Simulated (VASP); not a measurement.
Band gaps of LaAlO3 (cubic perovskite) from VASP (PAW), without and with spin-orbit coupling. PBE is at the unrelaxed starting cell (3.81 Å), r2SCAN at its own relaxed cell (3.783 Å); 0.00 means no gap at that level.

The cell of the PBE run:

```xyz
5
Lattice="3.8100 0.0000 0.0000 0.0000 3.8100 0.0000 0.0000 0.0000 3.8100" Properties=species:S:1:pos:R:3 pbc="T T T"
La     0.0000     0.0000     0.0000
Al     1.9050     1.9050     1.9050
O      1.9050     0.0000     1.9050
O      0.0000     1.9050     1.9050
O      1.9050     1.9050     0.0000
```

```tsv
level	gap without SOC (eV)	gap with SOC (eV)	shift (eV)
PBE	3.49	?	?
r2SCAN	4.01	?	?
```

Question: Fill in the missing entries.

Answer: 
- PBE, gap with SOC (eV): 3.48
- PBE, shift (eV): -0.01
- r2SCAN, gap with SOC (eV): 4.00
- r2SCAN, shift (eV): -0.01

Only levels that ran to the end are used. Left out are those held back, those with too coarse a band path, GW runs whose mesh misses a band edge, hybrids' fits of cells that aren't cubic and levels without matching references; a question may draw on a part of the rest.

The compound is LaAlO3 in the cubic perovskite structure, the ideal cubic form; the compound distorts at low or room temperature.
